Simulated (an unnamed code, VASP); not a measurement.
## One calculation of V3RuN, two programs

```
Ru V N
1.0
     3.91025    0.00000    0.00000
     0.00000    3.91025    0.00000
     0.00000    0.00000    3.91025
Ru V N
1 3 1
Direct
  0.00000 0.00000 0.00000
  0.00000 0.50000 0.50000
  0.50000 0.00000 0.50000
  0.50000 0.50000 0.00000
  0.50000 0.50000 0.50000
```

The cell was built by a generator and needn't be a form met in nature.

Alike in both runs: functional PBE; k mesh 5 × 5 × 5; occupations fermi-dirac, width 0.001 eV; no spin polarisation.

The unnamed code relaxed the structure, and its values are those at the end. VASP's run is a single point on that final structure, the one shown.

|  | VASP | unnamed code |
| --- | --- | --- |
| version | VASP 6.6.1 | unnamed code |
| potentials or method | VASP PAW PBE potentials, release 64 (Ru_pv, V_sv, N) | PAW plane waves |
| plane-wave cutoff (eV) | 520 | 420 |
| valence electrons in the cell | 58 | 60 |

|  | VASP | unnamed code | unnamed code less VASP |
| --- | --- | --- | --- |
| gap on the k mesh at the Fermi level (eV) | none | none | - |
| pressure (GPa) | 0.6 | 0.0 | -0.55 |

A gap of «none» marks a metal or a gap that the smearing closes. The two sets of potentials don't hold the same shells in valence.

Caveats: the run has no spin polarisation. With open d or f shells a metallic result of PBE can be an artefact of self-interaction; +U or a hybrid may open a gap.
